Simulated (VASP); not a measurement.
All values below come from vdW-DF2, VASP's PBE PAW potentials (set 64) (plane waves; VASP).

Input for VASP

### KPOINTS
```
k-points along high-symmetry lines
15
Line-mode
Reciprocal
  0.000000   0.000000   0.000000 ! GAMMA
 -0.500000  -0.500000   0.000000 ! X

 -0.500000  -0.500000   0.000000 ! X
 -0.375000  -0.375000   0.250000 ! U

 -0.375000  -0.000000   0.375000 ! K
  0.000000   0.000000   0.000000 ! GAMMA

  0.000000   0.000000   0.000000 ! GAMMA
 -0.000000  -0.000000   0.500000 ! L

 -0.000000  -0.000000   0.500000 ! L
 -0.500000  -0.250000   0.250000 ! W

 -0.500000  -0.250000   0.250000 ! W
 -0.500000  -0.500000   0.000000 ! X
```

### INCAR
```
NELM=100
PREC=Accurate
LWAVE=F
LUSE_VDW=T
ENCUT=520   # plane-wave cut-off (eV)
SIGMA=0.05   # width (eV)
ALGO=Normal   # blocked Davidson
SYSTEM=InAs
EDIFF=1E-7   # SCF stop (eV)
ISMEAR=0
GGA=ML
LREAL=F
LMAXMIX=4   # l cut-off of mixed one-centre charges
LCHARG=F
AGGAC=0.0
LORBIT=11
ZAB_VDW=-1.8867
LASPH=T
ICHARG=11   # fixed density
```

POSCAR:
```
InAs
1.0
  0.0000000000   3.1878133315   3.1878133315
  3.1878133315   0.0000000000   3.1878133315
  3.1878133315   3.1878133315   0.0000000000
In As
1 1
Cartesian
  0.0000000000   0.0000000000   0.0000000000
  1.5939066658   1.5939066658   1.5939066658
```

POTCAR, in this order: In_d As (PBE.64 set). Program: vasp_std. Read from the step before: CHGCAR.

The resulting files:

OSZICAR:
```
       N       E                     dE             d eps       ncg     rms          rms(c)
DAV:   1     0.117486236901E+03    0.11749E+03   -0.83876E+03  2340   0.142E+03
DAV:   2     0.745576774626E+01   -0.11003E+03   -0.10711E+03  2445   0.315E+02
DAV:   3    -0.110403992676E+01   -0.85598E+01   -0.84192E+01  3040   0.919E+01
DAV:   4    -0.135418496839E+01   -0.25015E+00   -0.24893E+00  2737   0.178E+01
DAV:   5    -0.136394225266E+01   -0.97573E-02   -0.97558E-02  3402   0.305E+00
DAV:   6    -0.136424922024E+01   -0.30697E-03   -0.30696E-03  3040   0.444E-01
DAV:   7    -0.136425695631E+01   -0.77361E-05   -0.77360E-05  3410   0.744E-02
DAV:   8    -0.136425709786E+01   -0.14155E-06   -0.14153E-06  2937   0.963E-03
DAV:   9    -0.136425709965E+01   -0.17931E-08   -0.18918E-08  1960   0.148E-03
   1 F= -.13642571E+01 E0= -.13626023E+01  d E =-.330966E-02
```

**OUTCAR**
```
 val. band max:        3.0910749585   @ k =   0.0000   0.0000   0.0000

 cond. band min:       3.1751298869   @ k =   0.0000   0.0000   0.0357



 k-point     1 :       0.0000    0.0000    0.0000
  band No.  band energies     occupation
      1     -11.1761      2.00000
      2     -11.1761      2.00000
      3     -11.1761      2.00000
      4     -11.1012      2.00000
      5     -11.1012      2.00000
      6      -7.9839      2.00000
      7       1.8116      2.00000
      8       3.0911      1.48120
      9       3.0911      1.48120
     10       3.0911      1.48119
     11       6.8518      0.00000
     12       6.8518      0.00000
     13       6.8518      0.00000

 k-point     2 :      -0.0357   -0.0357    0.0000
  band No.  band energies     occupation
      1     -11.1775      2.00000
      2     -11.1755      2.00000
      3     -11.1755      2.00000
      4     -11.1014      2.00000
      5     -11.1011      2.00000
      6      -7.9709      2.00000
      7       1.6637      2.00000
      8       3.0524      1.91802
      9       3.0524      1.91802
     10       3.2404      0.00035
     11       6.7857      0.00000
     12       6.9071      0.00000
     13       6.9071      0.00000

 k-point     3 :      -0.0714   -0.0714    0.0000
  band No.  band energies     occupation
      1     -11.1816      2.00000
      2     -11.1739      2.00000
      3     -11.1739      2.00000
      4     -11.1019      2.00000
      5     -11.1006      2.00000
      6      -7.9323      2.00000
      7       1.3359      2.00000
      8       2.9438      2.00000
      9       2.9438      2.00000
     10       3.5708      0.00000
     11       6.6112      0.00000
     12       7.0654      0.00000
     13       7.0654      0.00000

 k-point     4 :      -0.1071   -0.1071    0.0000
  band No.  band energies     occupation
      1     -11.1881      2.00000
      2     -11.1714      2.00000
      3     -11.1714      2.00000
      4     -11.1029      2.00000
...
```

The density is held fixed in this step, so its total energy and stress have no physical meaning. Unless said otherwise, spin-orbit coupling is left out, though it shifts the bands of the heavy elements here.

The compound is InAs in the zinc blende structure. It was relaxed first, which changed the volume by +16 %. The gap is zero in this run: bands 8 to 10 meet at Γ and are partly filled there, so the two band edges printed at the top of OUTCAR don't enclose a real gap. Real InAs is a semiconductor with a small direct gap, which this level misses at its own, expanded geometry.
